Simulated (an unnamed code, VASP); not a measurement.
# Pb (Pb(111) film of 4 layers) in two plane-wave programs

Wanted: the spread between two codes on one cell, functional and k mesh. The structure shown is the end of the unnamed-code relaxation below.

Calculated with the unnamed code; plane waves, with VASP 6.6.1 beside it; PBE.

## Step 1: Set-up

The cell holds 4 atoms: 4 Pb. Cell: a = 3.514 Å, b = 3.514 Å, c = 40.947 Å, α = 90.0°, β = 90.0°, γ = 120.0°. It derives from Pb. Vacuum lies along c. The height across the vacuum is the one that the program set for its solve, not the one typed.

As a file:

```cif
data_structure
_symmetry_space_group_name_H-M 'P 1'
_symmetry_Int_Tables_number 1
_cell_length_a 3.5144
_cell_length_b 3.5144
_cell_length_c 40.9473
_cell_angle_alpha 90.000
_cell_angle_beta 90.000
_cell_angle_gamma 120.000
_cell_volume 437.99
loop_
_atom_site_label
_atom_site_type_symbol
_atom_site_fract_x
_atom_site_fract_y
_atom_site_fract_z
_atom_site_occupancy
Pb1 Pb 0.00000 0.00000 0.13395 1
Pb2 Pb 0.33333 0.66667 0.20177 1
Pb3 Pb 0.66667 0.33333 0.27625 1
Pb4 Pb 0.00000 0.00000 0.34407 1
```

## Step 2: unnamed code: relaxation, PBE

The unnamed code runs on its PAW soft_1 files.

This run makes the geometry at which the two programs are then compared.

File input.yaml:

```yaml
crystal:
  lattice:
    - [3.50018, 0.0, 0.0]
    - [-1.75009, 3.03124, 0.0]
    - [0.0, 0.0, 19.57365]
  atoms:
    - { symbol: Pb, position: [0.0, 0.0, 0.28098998] }
    - { symbol: Pb, position: [0.33333333, 0.66666667, 0.42699666] }
    - { symbol: Pb, position: [0.66666667, 0.33333333, 0.57300334] }
    - { symbol: Pb, position: [0.0, 0.0, 0.71901002] }
  periodic: [true, true, false]
kpoints:
  mp_grid: { grid: [9, 9, 1] }
hamiltonian:
  xc: pbe
  pseudopotentials: { kind: paw, paw: { folder: soft_1 } }
scf:
  occupations: { method: gaussian, width: 0.1 }
output:
  forces: true
  stress: true
  eigenvalues: true
  write_density: true
  write_potential: true
  elf: true
  volumetric_format: npy
relax:
  adjacent_minimum: "off"
  f_tol: 0.005
  max_steps: 80
  cell: { stress_2d_tol: 0.02 }
```

Launch:

```
dft run input.yaml --threads 4 --pin off --max-ram 20480MiB --backend cpu --events-out ev --progress --plain --runs-dir out
```

Numbers of over 12 decimals in the logs are rounded to 6 here.

Output:

```text
Warning: crystal.periodic: the lattice vector that does not repeat stood 0.000° off the slab's normal, 19.574 Å along it as the deck builds it. The run solves the slab on a vector along the normal, 40.947 Å long, with every atom where it was (on the deck's vector they left 11.00 Å outside them, and the widest stretch free of ions among them is 2.86 Å). A fractional position that the run reports is one of the run's ce [...]
crystal.periodic: the lattice vector that does not repeat stood 0.000° off the slab's normal, 19.574 Å along it as the deck builds it. The run solves the slab on a vector along the normal, 40.947 Å long, with every atom where it was (on the deck's vector they left 11.00 Å outside them, and the widest stretch free of ions among them is 2.86 Å). A fractional position that the run reports is one of the run's cell, which [...]
Engine: dft, aarch64-unknown-linux-gnu
Pseudopotentials: kind: paw
Pseudopotential: Pb, paw, valence charge 14, recommended cutoff 420 eV (normal), soft_1/Pb.paw
Functional definition: PBE
  parameter kappa = 0.804
  parameter beta = 0.066725
  exchange = pbe_x(kappa = kappa, mu = beta*pi^2/3)
  correlation = pbe_c(beta = beta)
Crystal: 4 atoms, lattice volume = 434.446 Å³
Basis set: ecut = 420 eV, 8459 PW (Γ), exchange–correlation on 48×48×576 points (8 copies of the dense FFT grid, shifted against one another)
Bands: 34, of which v1, the nominal top of the filled ones, is band 28 counted from 1 (27 counted from 0)
Symmetry: 12 space group operations
Space group: P-3m1 (ITA 164), of the structure as read, at distance tolerance 7.6e-5 Å
k-points: 12 of 81
Non-local potential: Pb, projectors of the file, l = 0: 2, l = 1: 2, l = 2: 2, l = 3: 1
PAW form: soft (Blöchl's): semilocal exchange-correlation on the pseudo side does not see the compensation charge
PAW one-centre angular grid: Pb, 590 points (default); XC on 64 Gauss nodes
Initial density: superposition of atomic densities (neutral atoms: chi_scale 0, normalization atom)
Initial wavefunctions: pseudopotential atomic-orbital guess
Functional: x = pbe(κ = 0.804, μ = 0.219515), c = pbe(β = 0.066725)
iter 1 solved again at ethr=1.37e-3 eV; its pass at ethr=3.10e-3 eV (dr2=7.68e-1 eV) is discarded
SCF iter   1: F=—  HF=-47635.101239 eV  |F-HF|=—  |Δ(HF+E_count)|=         —  Δρ=4.80e-3  dr2=7.94e-1  ethr=1.37e-3  ⟨swp⟩=1.1  Hψ=3216  notcnv=0
preconditioner: auto → LDOS  [insulator: Δε(μ)=0.176 eV  Ē_g=15.764 eV  σ=0.100 eV  W_gap=0.79  n_scr=24 (ndim 8)  ℏωp=13.3 eV  f_vac=0.675  D(μ)=1.55/eV (n_scr^D=10)  ε∞_Penn≈1.7  β→1.0]
SCF iter   2: F=—  HF=-47635.038726 eV  |F-HF|=—  |Δ(HF+E_count)|=   6.25e-2  Δρ=3.81e-3  dr2=6.05e-1  ethr=1.37e-3  ⟨swp⟩=5.1  Hψ=1073  notcnv=0  defer=8
[...]
iter 5 did not close the SCF: its close was put off until two iterations running show no level that it waits for move by more than its bar (scf_convergence_deferred on its scf_iter line)
SCF iter   5: F=-47635.016804 eV  HF=-47635.016804 eV  |F-HF|=1.88e-8  |Δ(HF+E_count)|=   1.32e-7  Δρ=2.82e-6  dr2=5.45e-8  ethr=5.50e-10  ⟨swp⟩=21.8  Hψ=4842  notcnv=0
iter 6 did not close the SCF: its close was put off until two iterations running show no level that it waits for move by more than its bar (scf_convergence_deferred on its scf_iter line)
SCF iter   6: F=-47635.016804 eV  HF=-47635.016804 eV  |F-HF|=2.97e-9  |Δ(HF+E_count)|=   3.57e-8  Δρ=6.89e-7  dr2=3.46e-9  ethr=9.74e-11  ⟨swp⟩=10.8  Hψ=3469  notcnv=0
SCF iter   7: F=-47635.016804 eV  HF=-47635.016804 eV  |F-HF|=9.02e-10  |Δ(HF+E_count)|=   3.37e-9  Δρ=2.04e-7  dr2=3.10e-10  ethr=6.18e-12  ⟨swp⟩=9.7  Hψ=3252  notcnv=0
SCF 3 converged in 7 iterations: F = -47635.016804 eV  dr2 = 3.10e-10
relax step   3: F+E_penalty+E_count = -47635.01680389 eV  Δ(F+E_penalty+E_count) = -1.296e-3 eV  max|allowed force component| = 2.251e-2 eV/Å  Δτ_max = 0.0196 Å  P = +0.077 N/m  Ω = 437.896 Å³  energy of the carried Pulay correction = -1.840e-4 eV  fix = [c, alpha, beta]  reactions: c +0.000 N/m  (7 SCF iters, dr2 threshold 3.08e-7 eV, accepted)
[...]
relax step   4: F+E_penalty+E_count = -47635.01704367 eV  Δ(F+E_penalty+E_count) = -2.398e-4 eV  max|allowed force component| = 1.884e-3 eV/Å  Δτ_max = 0.0114 Å  P = -0.001 N/m  Ω = 437.991 Å³  energy of the carried Pulay correction = -1.890e-4 eV  fix = [c, alpha, beta]  reactions: c -0.000 N/m  (5 SCF iters, dr2 threshold 3.17e-8 eV, accepted)
[...]
relax step   5: F+E_penalty+E_count = -47635.01724514 eV  Δ(F+E_penalty+E_count) = -2.015e-4 eV  max|allowed force component| = 1.895e-3 eV/Å  Δτ_max = 0.0000 Å  P = -0.001 N/m  Ω = 437.991 Å³  fix = [c, alpha, beta]  reactions: c -0.000 N/m  stress off target by 1.10e-3 N/m on what of the cell is left free  SCF on the basis re-selected at this cell (its energy is not comparable with the rows above)  (7 SCF iters)
basis re-selected at this cell: Δ(F+E_penalty+E_count) = -2.015e-4 eV, ΔP = +0.000 N/m vs the last step (what re-selecting the basis moved, of the pressure what is left beyond the Pulay correction that the steps carried, after the strain that the cell walked since its last selection, with what the two solves' SCF thresholds leave and, on support functions, any second-order correction that the steps lacked; it is no m [...]
SCF converged after 7 iterations
Free energy (F): -47635.017245 eV
Harris-Foulkes:  -47635.017245 eV  (|F-HF|=2.40e-10)
Internal energy: -47635.007134 eV  (E = F + TS)
E sigma→0 (E₀):  -47635.012190 eV
Entropy (-TS):   -0.010111 eV (-2.528 meV/atom)
Fermi energy:    -3.853669 eV
--- Per-component energies (eV) ---
  E_band       = -970.061968
  E_kinetic    = 1170.725832
  E_local      = -175800.896366  (includes V_loc(G=0)·N_el)
  E_nonlocal   = 1220.658403
  E_hartree    = 87034.174596
  E_xc         = -821.785784
  E_vxc        = -550.003941  (∫ρ·V_xc dr)
  E_paw        = -41572.826146  (= ΣΔE_a)
  E_vpaw       = -1078.895009  (= ΣTr[D̂ρ^β])
  E_aug_tail   = -0.000033  (compensation charges beyond the density's cutoff)
  E_ewald      = 81134.942362
  E_smearing   = -0.010111  (= −TS)
  E_closure    = -0.000000  (closes the sum)
  Σ components = -47635.017245   (vs F -47635.017245, Δ=0.00e0)
--- Forces (eV/Å), atoms counted from 1 ---
  atom   1  Pb     0.00000000    -0.00000000    -0.00028424
  atom   2  Pb     0.00000000     0.00000000    -0.00189468
  atom   3  Pb     0.00000000    -0.00000000     0.00189468
  atom   4  Pb     0.00000000     0.00000000     0.00028424
  max |Σ_I F_I| component: 0.00e0 eV/Å
--- 2D stress c σ (N/m, compression-positive) ---
       -0.001104       0.000000      -0.000000
       -0.000000      -0.001104      -0.000000
       -0.000000      -0.000000      -0.000000
  P = ½ c Tr σ = -0.0011 N/m
--- Band table (eV; the first three rows and the last of 12) ---
  k-point 0: bands = [... 24 lower, -7.1337, -5.3408, -2.7293, -0.8739 (-0.8749°), -0.1298 (-0.1663°), 0.3944, 0.9667, 1.4439, ... 2 higher]
  k-point 1: bands = [... 24 lower, -6.9040, -5.1463, -2.6170, -0.7490 (-0.7497°), -0.0889 (-0.0949°), 0.0534 (0.0340°), 0.3276, 0.6439, ... 2 higher]
  k-point 2: bands = [... 24 lower, -6.2492, -4.6620, -3.2807, -2.7016, -1.8910, -1.3634, -0.7740 (-0.7740°), 0.0390 (0.0377°), ... 2 higher]
  k-point 11: bands = [... 24 lower, -6.0530, -6.0530, -5.7984, -5.2248, -5.2248, -4.7736, -4.0241, -4.0241, ... 2 higher]
  ° read free of the cell's end (the report's vacuum.weakly_bound_levels)
--- Relaxed structure (4 steps of the walk, 4 accepted, 1 SCFs on fresh bases) ---
  F+E_penalty+E_count = -47635.01724514 eV   max|allowed force component| = 1.895e-3 eV/Å   (the final SCF, on the basis selected at the relaxed cell)
  cell:  # Å, volume = 437.9907 Å³
    - [3.514427, 0, 0]
    - [-1.757213, 3.043583, 0]
    - [0, 0, 40.947302]
  atoms:
    - { symbol: Pb, position: [0, 0, 0.133949] }
    - { symbol: Pb, position: [0.333333, 0.666667, 0.201775] }
    - { symbol: Pb, position: [0.666667, 0.333333, 0.276246] }
    - { symbol: Pb, position: [0, 0, 0.344071] }
```

The job ended after 22 s (4 threads of Arm Neoverse V1, shared host; peak memory 0.81 GiB).

In the SCF lines HF is the Harris–Foulkes energy and dr2 the Hartree energy of the density residual, in eV; the loop may stop once dr2 is under the threshold and the program's other checks hold. Hψ counts applications of the Hamiltonian.

## Step 3: VASP: single point, PBE

The same cell, functional, mesh and smearing now go to VASP, with its own data sets.

Lines of VASP's logs that name or quote its potential files are left out.

File INCAR:

```
SYSTEM = Pb
PREC = Accurate
ENCUT = 400
EDIFF = 1E-06
NELM = 120
ISMEAR = 0
SIGMA = 0.1
LREAL = .FALSE.
ALGO = Normal
GGA = PE
NBANDS = 34
LORBIT = 11
LWAVE = .FALSE.
LCHARG = .FALSE.
ISIF = 2
LDIPOL = .TRUE.
IDIPOL = 3
DIPOL = 0.5 0.5 0.239
LVHAR = .TRUE.
LASPH = .TRUE.
GGA_COMPAT = .FALSE.
NELMDL = -8
```

File POSCAR:

```
Pb
1.0
    3.5144267220      0.0000000000      0.0000000000
   -1.7572133610      3.0435828210      0.0000000000
    0.0000000000      0.0000000000     40.9473019119
Pb
4
Direct
    0.0000000000      0.0000000000      0.1339492462
    0.3333333333      0.6666666667      0.2017748192
    0.6666666667      0.3333333333      0.2762456873
    0.0000000000      0.0000000000      0.3440712603
```

File KPOINTS:

```
Automatic mesh
0
Gamma
9 9 1
0 0 0
```

Potentials, in the order of the species: Pb_d (PBE family, release 64).

Launch:

```
mpirun -np 1 vasp_std
```

Output:

```text
[banner, memory and clock lines left out]
running    1 mpi-ranks, on    1 nodes
 distrk:  each k-point on    1 cores,    1 groups
 distr:  one band on    1 cores,    1 groups

 POSCAR found type information on POSCAR Pb
 POSCAR found :  1 types and       4 ions
 LDA part: xc-table for (Slater+PW92), standard interpolation
 POSCAR, INCAR and KPOINTS ok, starting setup
 FFT: planning ... GRIDC
 FFT: planning ... GRID_SOFT
 FFT: planning ... GRID
 WAVECAR not read
 entering main loop
       N       E                     dE             d eps       ncg     rms          rms(c)
DAV:   1     0.529713155733E+03    0.52971E+03   -0.22493E+04  1032   0.114E+03
DAV:   2     0.319853749078E+02   -0.49773E+03   -0.49433E+03   898   0.390E+02
DAV:   3    -0.121762145008E+02   -0.44162E+02   -0.43697E+02   960   0.161E+02
DAV:   4    -0.140056677925E+02   -0.18295E+01   -0.18281E+01  1004   0.437E+01
DAV:   5    -0.140688858079E+02   -0.63218E-01   -0.63217E-01  1114   0.637E+00
DAV:   6    -0.140707165973E+02   -0.18308E-02   -0.18308E-02  1220   0.123E+00
DAV:   7    -0.140707527059E+02   -0.36109E-04   -0.36109E-04  1310   0.122E-01
DAV:   8    -0.140707532731E+02   -0.56718E-06   -0.56708E-06   914   0.171E-02    0.115E+00
DAV:   9    -0.139820818397E+02    0.88671E-01   -0.43316E-01  1190   0.958E+00    0.697E-01
DAV:  10    -0.139655080566E+02    0.16574E-01   -0.18458E-01  1084   0.523E+00    0.366E-01
DAV:  11    -0.139596835973E+02    0.58245E-02   -0.59500E-02   986   0.311E+00    0.206E-01
DAV:  12    -0.139579009754E+02    0.17826E-02   -0.60038E-03  1002   0.898E-01    0.885E-02
DAV:  13    -0.139568841967E+02    0.10168E-02   -0.14665E-03  1108   0.361E-01    0.491E-02
DAV:  14    -0.139567145610E+02    0.16964E-03   -0.15963E-03   940   0.374E-01    0.456E-02
[...]
DAV:  18    -0.139566913188E+02   -0.60372E-04   -0.15830E-05   888   0.490E-02    0.776E-03
DAV:  19    -0.139567852163E+02   -0.93898E-04   -0.18765E-05   886   0.467E-02    0.314E-03
DAV:  20    -0.139568238327E+02   -0.38616E-04   -0.19227E-06   610   0.163E-02    0.169E-03
DAV:  21    -0.139568794368E+02   -0.55604E-04   -0.38366E-06   562   0.161E-02    0.116E-03
DAV:  22    -0.139568964263E+02   -0.16989E-04   -0.70235E-07   592   0.103E-02    0.594E-04
DAV:  23    -0.139569068273E+02   -0.10401E-04   -0.40246E-07   536   0.355E-03    0.454E-04
DAV:  24    -0.139569102457E+02   -0.34184E-05   -0.15046E-07   534   0.299E-03    0.240E-04
DAV:  25    -0.139569112112E+02   -0.96552E-06   -0.26805E-08   514   0.103E-03
   1 F= -.13956911E+02 E0= -.13951868E+02  d E =-.100867E-01
```

OUTCAR, selected parts (step 3):

```text
ion  position               nearest neighbor table
   1  0.000  0.000  0.134-   2 3.44   2 3.44   2 3.44
   2  0.333  0.667  0.202-   1 3.44   1 3.44   1 3.44   3 3.66   3 3.66   3 3.66
   3  0.667  0.333  0.276-   4 3.44   4 3.44   4 3.44   2 3.66   2 3.66   2 3.66
   4  0.000  0.000  0.344-   3 3.44   3 3.44   3 3.44

  LATTYP: Found a hexagonal cell.
 ALAT       =     3.5144267220
 C/A-ratio  =    11.6512037811

 Subroutine GETGRP returns: Found 12 space group operations
 (whereof  6 operations were pure point group operations)

The static configuration has the point symmetry C_3v.
 The point group associated with its full space group is D_3d.

 Found     12 irreducible k-points:

   k-points           NKPTS =     12   k-points in BZ     NKDIM =     12   number of bands    NBANDS=     34

   dimension x,y,z NGX =    24 NGY =   24 NGZ =  270
   dimension x,y,z NGXF=    48 NGYF=   48 NGZF=  540

   ENCUT  =  400.0 eV  29.40 Ry    5.42 a.u.   5.73  5.73 66.77*2*pi/ulx,y,z

   NELECT =      56.0000    total number of electrons

 k-points in reciprocal lattice and weights: Automatic mesh
   0.00000000  0.00000000  0.00000000       0.012
   0.11111111  0.00000000  0.00000000       0.074
   0.22222222  0.00000000  0.00000000       0.074
   0.33333333  0.00000000  0.00000000       0.074
   0.44444444  0.00000000  0.00000000       0.074
   0.11111111  0.11111111  0.00000000       0.074
   0.22222222  0.11111111  0.00000000       0.148
   0.33333333  0.11111111  0.00000000       0.148
   0.44444444  0.11111111  0.00000000       0.074
   0.22222222  0.22222222  0.00000000       0.074
   0.33333333  0.22222222  0.00000000       0.148
   0.33333333  0.33333333  0.00000000       0.025

 dipolmoment           0.000000      0.000000      0.000000 electrons x Angstroem

 average (electrostatic) potential at core
       1 -98.2647       2 -98.2028       3 -98.2028       4 -98.2647

 E-fermi :  -0.7865

 k-point     1 :       0.0000    0.0000    0.0000
  band No.  band energies     occupation
    ...
     22     -11.6512      2.00000
     23     -10.2904      2.00000
     24      -9.3499      2.00000
     25      -4.0654      2.00000
     26      -2.2728      2.00000
     27       0.3374      0.00000
     28       2.1979      0.00000
     29       2.8971      0.00000
     30       3.1602      0.00000
     31       3.1831      0.00000
    ...

 k-point     2 :       0.1111    0.0000    0.0000
  band No.  band energies     occupation
    ...
     22     -11.4445      2.00000
     23     -10.0997      2.00000
     24      -9.1786      2.00000
     25      -3.8357      2.00000
     26      -2.0782      2.00000
     27       0.4493      0.00000
     28       2.3221      0.00000
     29       2.9737      0.00000
     30       3.0985      0.00000
     31       3.2930      0.00000
    ...

 k-point     3 :       0.2222    0.0000    0.0000
  band No.  band energies     occupation
    ...
     22     -10.8305      2.00000
     23      -9.5400      2.00000
     24      -8.6827      2.00000
     25      -3.1812      2.00000
     26      -1.5940      2.00000
     27      -0.2153      0.00000
     28       0.3644      0.00000
     29       1.1761      0.00000
     30       1.7042      0.00000
     31       2.2936      0.00000
    ...

  Total       -0.0768381     -0.0768381     -0.0610090     -0.0000000      0.0000000      0.0000000
  in kB       -0.2810749     -0.2810749     -0.2231720     -0.0000000      0.0000000      0.0000000
  external PRESSURE =      -0.2617739 kB  Pullay stress =       0.0000000 kB

  energy-cutoff  :      400.00
  volume of cell :      437.99
      direct lattice vectors                 reciprocal lattice vectors
     3.514426722  0.000000000  0.000000000     0.284541429  0.164280070  0.000000000
    -1.757213361  3.043582821  0.000000000     0.000000000  0.328560141  0.000000000
     0.000000000  0.000000000 40.947301912     0.000000000  0.000000000  0.024421633

 POSITION                                       TOTAL-FORCE (eV/Angst)
 -----------------------------------------------------------------------------------
      0.00000      0.00000      5.48486         0.000000     -0.000000     -0.000836
     -0.00000      2.02906      8.26213        -0.000000      0.000000     -0.000789
      1.75721      1.01453     11.31152         0.000000     -0.000000      0.000789
      0.00000      0.00000     14.08879         0.000000     -0.000000      0.000836
 -----------------------------------------------------------------------------------
    total drift:                               -0.000000      0.000000      0.000053

  FREE ENERGIE OF THE ION-ELECTRON SYSTEM (eV)
  ---------------------------------------------------
  free  energy   TOTEN  =       -13.9569112112 eV

  energy  without entropy=      -13.9468245297  energy(sigma->0) =      -13.95186787

 vacuum level on the upper side and lower side of the slab         3.069         3.069

 total charge
# of ion       s       p       d       tot
------------------------------------------
    1        1.391   0.731   9.805  11.927
    2        1.404   0.736   9.808  11.949
    3        1.404   0.736   9.808  11.949
    4        1.391   0.731   9.805  11.927
--------------------------------------------------
tot          5.591   2.934  39.226  47.751

[... 3 further parts left out ...]
```

The run ends at a pressure of -0.03 GPa, with forces up to 8.4e-4 eV/Å.

## Step 4: Differences

Known differences besides the potentials themselves: the unnamed code cuts the interaction across the vacuum, VASP repeats the sheet with a dipole correction (LDIPOL); the cutoff is 420 eV in the unnamed code and 400 eV in VASP. Total energies have different zeros and are not compared.

Where the cell holds vacuum, a pressure given here is an average over it and none of the material.

## Step 5: Outcome

- r.m.s. force difference (single point, PBE): 0.5 meV/Å

What this shows: The r.m.s. force difference is 0.5 meV/Å (single point, PBE), within the 12 meV/Å picked in this series as the mark of a large difference. 1 further pair of this series is not shown here. Such differences can come from data sets, numerical settings and the points named under the comparisons, not from the functional's error against experiment.

[Lines on the potential files, build, host, timing and source positions are cut from VASP's logs without a mark.]

[Logs are printed without paths, hosts, clocks, repeated set-up lines and the standing remarks that a program may print on its own settings, such as how far it seeks lower states.]

[Hosts, paths, dates, database ids (printed as entryN), source tags and the programs' standing remarks are cut or masked in the printed files.]

[VASP runs that did not converge can be left out without a line of their own.]
